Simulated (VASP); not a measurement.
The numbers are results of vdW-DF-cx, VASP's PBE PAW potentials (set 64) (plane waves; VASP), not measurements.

The input files of a VASP run:

### INCAR
```
SYSTEM = ZnS
PREC = Accurate
ENCUT = 520
EDIFF = 1E-6
NELM = 100
ALGO = Normal
LREAL = .FALSE.
LASPH = .TRUE.
ISMEAR = 0
SIGMA = 0.05
GGA = CX
LUSE_VDW = .TRUE.
AGGAC = 0.0
LMAXMIX = 4
LWAVE = .FALSE.
LCHARG = .FALSE.
IBRION = 2
ISIF = 3
NSW = 60
EDIFFG = -0.01
```

KPOINTS:
```
Automatic mesh
0
Gamma
8 8 8
0 0 0
```

POSCAR:
```
ZnS
1
    0.0000000000     2.7050000000     2.7050000000
    2.7050000000     0.0000000000     2.7050000000
    2.7050000000     2.7050000000     0.0000000000
Zn S
1 1
Direct
  0.0000000000   0.0000000000   0.0000000000
  0.2500000000   0.2500000000   0.2500000000
```

POTCAR, in this order: Zn S (PBE.64 set). Program: vasp_std.

Output

**OUTCAR**
```
 ion  position               nearest neighbor table
   1  0.000  0.000  0.000-   2 2.34   2 2.34   2 2.34   2 2.34
   2  0.250  0.250  0.250-   1 2.34   1 2.34   1 2.34   1 2.34
  LATTYP: Found a face centered cubic cell.
 ALAT       =     5.4100000000
 Subroutine PRICEL returns:
 Original cell was already a primitive cell.
 Subroutine GETGRP returns: Found 24 space group operations
The static configuration has the point symmetry T_d .
The dynamic configuration has the point symmetry T_d .
 Subroutine INISYM returns: Found 24 space group operations
 Subroutine IBZKPT returns following result:
 Found     29 irreducible k-points:

 Following reciprocal coordinates:
            Coordinates               Weight
  0.000000  0.000000  0.000000      1.000000
  0.125000  0.000000  0.000000      8.000000
  0.250000  0.000000  0.000000      8.000000
  0.375000  0.000000  0.000000      8.000000
  0.500000  0.000000  0.000000      4.000000
  0.125000  0.125000  0.000000      6.000000
  0.250000  0.125000  0.000000     24.000000
  0.375000  0.125000  0.000000     24.000000
  0.500000  0.125000  0.000000     24.000000
 -0.375000  0.125000  0.000000     24.000000
 -0.250000  0.125000  0.000000     24.000000
 -0.125000  0.125000  0.000000     12.000000
  0.250000  0.250000  0.000000      6.000000
  0.375000  0.250000  0.000000     24.000000
  0.500000  0.250000  0.000000     24.000000
 -0.375000  0.250000  0.000000     24.000000
 -0.250000  0.250000  0.000000     12.000000
  0.375000  0.375000  0.000000      6.000000
  0.500000  0.375000  0.000000     24.000000
 -0.375000  0.375000  0.000000     12.000000
  0.500000  0.500000  0.000000      3.000000
  0.375000  0.250000  0.125000     24.000000
  0.500000  0.250000  0.125000     48.000000
 -0.375000  0.250000  0.125000     24.000000
  0.500000  0.375000  0.125000     24.000000
 -0.375000  0.375000  0.125000     48.000000
 -0.250000  0.375000  0.125000     24.000000
 -0.375000  0.500000  0.125000     12.000000
 -0.250000  0.500000  0.250000      6.000000
   k-points           NKPTS =     29   k-points in BZ     NKDIM =     29   number of bands    NBANDS=     13
   number of dos      NEDOS =    301   number of ions     NIONS =      2
   total plane-waves  NPLWV =  21952
   dimension x,y,z NGX =    28 NGY =   28 NGZ =   28
   dimension x,y,z NGXF=    56 NGYF=   56 NGZF=   56
   ions per type =               1   1
   PREC   = accura    normal or accurate (medium, high low for compatibility)
   ISTART =      0    job   : 0-new  1-cont  2-samecut
   ICHARG =      2    charge: 1-file 2-atom 10-const
   ISPIN  =      1    spin polarized calculation?
   LNONCOLLINEAR =      F non collinear calculations
   LSORBIT =      F    spin-orbit coupling
   INIWAV =      1    electr: 0-lowe 1-rand  2-diag
   ENCUT  =  520.0 eV  38.22 Ry    6.18 a.u.   7.11  7.11  7.11*2*pi/ulx,y,z
   NELM   =    100;   NELMIN=  2; NELMDL= -5     # of ELM steps
   EDIFF  = 0.1E-05   stopping-criterion for ELM
   LREAL  =      F    real-space projection
   NLSPLINE    = F    spline interpolate recip. space projectors
   LMAXMIX     =    4 max onsite mixed and CHGCAR
   VOSKOWN=      0    Vosko Wilk Nusair interpolation
   EDIFFG = -.1E-01   stopping-criterion for IOM
   NSW    =     60    number of steps for IOM
   NBLOCK =      1;   KBLOCK =     60    inner block; outer block
   IBRION =      2    ionic relax: 0-MD 1-quasi-New 2-CG
   NFREE  =      1    steps in history (QN), initial steepest desc. (CG)
   ISIF   =      3    stress and relaxation
   ISYM   =      2    0-nonsym 1-usesym 2-fastsym
   TEIN   =    0.0    initial temperature
   TEBEG  =    0.0;   TEEND  =   0.0 temperature during run
   SMASS  =  -3.00    Nose mass-parameter (am)
...
```

**OSZICAR**
```
       N       E                     dE             d eps       ncg     rms          rms(c)
DAV:   1     0.932691812891E+02    0.93269E+02   -0.94756E+03   754   0.168E+03
DAV:   2     0.332478732466E+01   -0.89944E+02   -0.86092E+02   809   0.283E+02
DAV:   3    -0.277343685086E+01   -0.60982E+01   -0.60717E+01   949   0.745E+01
DAV:   4    -0.284756604206E+01   -0.74129E-01   -0.74109E-01   824   0.868E+00
DAV:   5    -0.284869275013E+01   -0.11267E-02   -0.11267E-02   944   0.107E+00    0.703E+00
DAV:   6    -0.248019865170E+01    0.36849E+00   -0.93533E-01  1088   0.366E+01    0.542E+00
DAV:   7    -0.246866159594E+01    0.11537E-01   -0.29768E-01   784   0.556E+00    0.270E+00
DAV:   8    -0.246781624770E+01    0.84535E-03   -0.46419E-03   864   0.730E-01    0.707E-01
DAV:   9    -0.246795452058E+01   -0.13827E-03   -0.91628E-04   834   0.316E-01    0.107E-01
DAV:  10    -0.246807423187E+01   -0.11971E-03   -0.14059E-04   814   0.127E-01    0.591E-02
DAV:  11    -0.246808062990E+01   -0.63980E-05   -0.19472E-05   879   0.729E-02    0.513E-03
DAV:  12    -0.246808132594E+01   -0.69605E-06   -0.29256E-06   823   0.291E-02
   1 F= -.24680813E+01 E0= -.24680813E+01  d E =-.246808E+01
       N       E                     dE             d eps       ncg     rms          rms(c)
DAV:   1    -0.254572049871E+01   -0.77640E-01   -0.95248E-01   904   0.226E+01    0.201E+00
DAV:   2    -0.247973540443E+01    0.65985E-01   -0.24899E-01   899   0.173E+01    0.761E-01
DAV:   3    -0.247227834385E+01    0.74571E-02   -0.97983E-03   901   0.142E+00    0.341E-01
DAV:   4    -0.247047400335E+01    0.18043E-02   -0.14869E-03   892   0.614E-01    0.192E-01
DAV:   5    -0.247018147516E+01    0.29253E-03   -0.29024E-04  1165   0.347E-01    0.521E-02
DAV:   6    -0.247016008037E+01    0.21395E-04   -0.83698E-05   804   0.110E-01    0.164E-02
DAV:   7    -0.247016024108E+01   -0.16071E-06   -0.43361E-06   839   0.219E-02
   2 F= -.24701602E+01 E0= -.24701602E+01  d E =-.207892E-02
       N       E                     dE             d eps       ncg     rms          rms(c)
DAV:   1    -0.247328198623E+01   -0.31219E-02   -0.38098E-02   894   0.466E+00    0.396E-01
DAV:   2    -0.247070357720E+01    0.25784E-02   -0.90247E-03   894   0.296E+00    0.153E-01
DAV:   3    -0.247040163776E+01    0.30194E-03   -0.35490E-04   789   0.182E-01    0.688E-02
DAV:   4    -0.247032952432E+01    0.72113E-04   -0.37674E-05   872   0.996E-02    0.350E-02
DAV:   5    -0.247031670472E+01    0.12820E-04   -0.11065E-05  1141   0.698E-02    0.736E-03
DAV:   6    -0.247031652585E+01    0.17887E-06   -0.35880E-06   634   0.242E-02
   3 F= -.24703165E+01 E0= -.24703165E+01  d E =-.223520E-02
```

### OUTCAR
```
------------------------ aborting loop because EDIFF is reached ----------------------------------------
  FORCE on cell =-STRESS in cart. coord.  units (eV):
  Direction    XX          YY          ZZ          XY          YZ          ZX
  --------------------------------------------------------------------------------------
  Total        0.0118996      0.0118996      0.0118996      0.0000000     -0.0000000      0.0000000
  in kB        0.4892826      0.4892826      0.4892826      0.0000000     -0.0000000      0.0000000
  external PRESSURE =       0.4892826 kB  Pullay stress =       0.0000000 kB
  volume of cell :       38.97
      direct lattice vectors                 reciprocal lattice vectors
     0.000000000  2.690815087  2.690815087    -0.185817302  0.185817302  0.185817302
     2.690815087  0.000000000  2.690815087     0.185817302 -0.185817302  0.185817302
     2.690815087  2.690815087 -0.000000000     0.185817302  0.185817302 -0.185817302
  FREE ENERGIE OF THE ION-ELECTRON SYSTEM (eV)
  ---------------------------------------------------
  free  energy   TOTEN  =        -2.4703165258 eV

  energy  without entropy=       -2.4703165258  energy(sigma->0) =       -2.47031653

 reached required accuracy - stopping structural energy minimisation
```
(Selected blocks of OUTCAR.)

File CONTCAR:
```
ZnS
   1.00000000000000
     0.0000000000000000    2.6908150868815492    2.6908150868815492
     2.6908150868815492    0.0000000000000000    2.6908150868815492
     2.6908150868815492    2.6908150868815492   -0.0000000000000000
  Zn              S
     1     1
Direct
     0.0000000000000000    0.0000000000000000    0.0000000000000000
     0.2500000000000000    0.2500000000000000    0.2500000000000000
```

File OUTCAR:
```
 val. band max:        2.1431527285   @ k =   0.0000   0.0000   0.0000

 cond. band min:       4.2351840709   @ k =   0.0000   0.0000   0.0000


 Fermi energy:         2.3702364753

 k-point     1 :       0.0000    0.0000    0.0000
  band No.  band energies     occupation
      1     -11.0695      2.00000
      2      -4.2948      2.00000
      3      -4.2948      2.00000
      4      -4.2948      2.00000
      5      -3.7894      2.00000
      6      -3.7894      2.00000
      7       2.1432      2.00000
      8       2.1432      2.00000
      9       2.1432      2.00000
     10       4.2352      0.00000
     11       8.4789      0.00000
     12       8.4789      0.00000
     13       8.4789      0.00000

 k-point     2 :       0.1250    0.0000    0.0000
  band No.  band energies     occupation
      1     -10.9488      2.00000
      2      -4.2950      2.00000
      3      -4.2733      2.00000
      4      -4.2733      2.00000
      5      -3.7912      2.00000
      6      -3.7912      2.00000
      7       1.0031      2.00000
      8       1.9912      2.00000
      9       1.9912      2.00000
     10       5.0642      0.00000
     11       8.3915      0.00000
     12       8.7372      0.00000
     13       8.7372      0.00000

 k-point     3 :       0.2500    0.0000    0.0000
  band No.  band energies     occupation
      1     -10.6328      2.00000
      2      -4.2509      2.00000
      3      -4.2263      2.00000
      4      -4.2263      2.00000
      5      -3.7879      2.00000
      6      -3.7879      2.00000
      7      -0.7472      2.00000
      8       1.6615      2.00000
      9       1.6615      2.00000
     10       5.5901      0.00000
     11       9.0543      0.00000
     12       9.1089      0.00000
     13       9.1089      0.00000

 k-point     4 :       0.3750    0.0000    0.0000
  band No.  band energies     occupation
      1     -10.2724      2.00000
      2      -4.1894      2.00000
      3      -4.1894      2.00000
...
```

The compound is ZnS in the zinc blende structure. This run relaxes it. Symmetry was kept, so distortions that lower it aren't found.
